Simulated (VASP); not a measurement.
# MnSe (P6_3/mmc) in VASP: notebook, part 2 of 2

VASP 6.6.1.

**3. Single point, PBEsol, collinear spin, ferromagnetic start**

INCAR

```
PREC     = Accurate       # precision mode
ENCUT    = 520            # plane-wave cutoff, eV
EDIFF    = 1E-6           # SCF threshold, eV
ISMEAR   = 0              # smearing method
SIGMA    = 0.05           # smearing width, eV
LREAL    = F              # projectors in reciprocal space
LASPH    = T              # aspherical terms in the spheres
NELM     = 150            # most SCF steps
ALGO     = Normal         # electronic algorithm
ISIF     = 2              # what is computed and relaxed
LWAVE    = F              # write WAVECAR
LCHARG   = F              # write CHGCAR
ISPIN    = 2              # spin polarisation
MAGMOM   = 5 5 0 0        # initial moments
LORBIT   = 11             # projections on sites
LMAXMIX  = 4              # l up to which the mixer works
GGA      = PS             # functional
NBANDS   = 31             # bands
```

KPOINTS

```
regular mesh
0
Gamma
  10 10 6
```

POSCAR

```
MnSe
1.0
    3.7602364705      0.0000000000      0.0000000000
   -1.8801182352      3.2564603077      0.0000000000
    0.0000000000      0.0000000000      5.6573695357
Mn Se
2 2
Direct
    0.0000000000      0.0000000000      0.0000000000
    0.0000000000      0.0000000000      0.5000000000
    0.3333333333      0.6666666667      0.2500000000
    0.6666666667      0.3333333333      0.7500000000
```

Potentials or basis: VASP PAW PBE potentials, release 64 (Mn_pv, Se).

Run with:

```console
cat potpaw_PBE.64/Mn_pv/POTCAR potpaw_PBE.64/Se/POTCAR > POTCAR
mpirun -np 1 vasp_std > vasp.out
```

OUTCAR:

```text
PREC = Accurate
   ENCUT = 520
   EDIFF = 1E-6
   ISMEAR = 0
   LREAL = F
   LASPH = T
   NELM = 150
   ISIF = 2
   ISPIN = 2
   LORBIT = 11
   GGA = PS

 ion  position               nearest neighbor table
   1  0.000  0.000  0.000-   3 2.59   4 2.59   3 2.59   4 2.59   4 2.59   3 2.59   2 2.83   2 2.83

   2  0.000  0.000  0.500-   3 2.59   4 2.59   3 2.59   4 2.59   4 2.59   3 2.59   1 2.83   1 2.83

   3  0.333  0.667  0.250-   1 2.59   2 2.59   1 2.59   2 2.59   1 2.59   2 2.59
   4  0.667  0.333  0.750-   1 2.59   2 2.59   1 2.59   2 2.59   1 2.59   2 2.59

[... 1869 lines left out ...]
      direct lattice vectors                 reciprocal lattice vectors
     3.760236471  0.000000000  0.000000000     0.265940722  0.153540947  0.000000000
    -1.880118235  3.256460308  0.000000000     0.000000000  0.307081894  0.000000000
     0.000000000  0.000000000  5.657369536     0.000000000  0.000000000  0.176760594

 POSITION                                       TOTAL-FORCE (eV/Angst)
 -----------------------------------------------------------------------------------
      0.00000      0.00000      0.00000         0.000000      0.000000      0.000000
      0.00000      0.00000      2.82868         0.000000      0.000000      0.000000
     -0.00000      2.17097      1.41434        -0.000000     -0.000000      0.000000
      1.88012      1.08549      4.24303         0.000000      0.000000     -0.000000
 -----------------------------------------------------------------------------------
    total drift:                               -0.000000      0.000000      0.000000

  FREE ENERGIE OF THE ION-ELECTRON SYSTEM (eV)
  ---------------------------------------------------
  free  energy   TOTEN  =       -28.1927682169 eV

  energy  without entropy=      -28.1892825996  energy(sigma->0) =      -28.19102541

 total charge

# of ion       s       p       d       tot
------------------------------------------
    1        0.251   6.219   5.061  11.532
    2        0.251   6.219   5.061  11.532
    3        1.456   2.368   0.060   3.884
    4        1.456   2.368   0.060   3.884
--------------------------------------------------
tot          3.415  17.174  10.243  30.832

 magnetization (x)

# of ion       s       p       d       tot
------------------------------------------
    1        0.035   0.040   3.523   3.599
    2        0.035   0.040   3.523   3.599
    3        0.028  -0.012   0.014   0.031
    4        0.028  -0.012   0.014   0.031
--------------------------------------------------
tot          0.128   0.057   7.075   7.259
```

Wall time 2.1 min (1 thread of Intel Xeon Platinum 8488C (Sapphire Rapids), shared host); peak memory 0.31 GiB.

What came out:

| Item | Value |
| --- | --- |
| Free energy | -28.1928 eV |
| Pressure | 0.2 GPa |
| Net moment | 7.71 μB per cell |
| Site moments | Mn +3.60; Se +0.03 μB |
| Valence electrons inside the program's atomic spheres | Mn 11.53; Se 3.88 |

Levels at points of the mesh, in eV from the Fermi level:
Spin up:
```tsv
k point	band 21	band 22	band 23	band 24	band 25	band 26
(0.00, 0.00, 0.00)	-0.99	-0.82	1.00	1.00	2.17	2.24
(0.50, 0.00, 0.00)	-1.95	-1.62	0.12	1.18	3.31	3.89
(0.00, 0.00, 0.50)	0.09	0.09	0.09	0.09	3.81	3.81
(0.50, 0.00, 0.50)	-0.84	-0.84	-0.30	-0.30	2.69	2.69
```
Spin down:
```tsv
k point	band 13	band 14	band 15	band 16	band 17	band 18
(0.00, 0.00, 0.00)	-1.68	-1.31	-0.88	-0.30	-0.30	-0.02
(0.50, 0.00, 0.00)	-3.77	-3.72	-1.53	0.56	0.73	0.73
(0.00, 0.00, 0.50)	-3.20	-3.20	0.11	0.11	0.28	0.28
(0.50, 0.00, 0.50)	-3.46	-3.46	-0.26	-0.26	0.88	0.88
```

Caveat: the PAW data sets were made with another functional, which shifts forces and pressure a little; semilocal functionals often make such compounds metallic where correlation or magnetic order opens a gap, which also shifts bond lengths; the run started ferromagnetic, and an antiferromagnetic order may lie lower in energy.
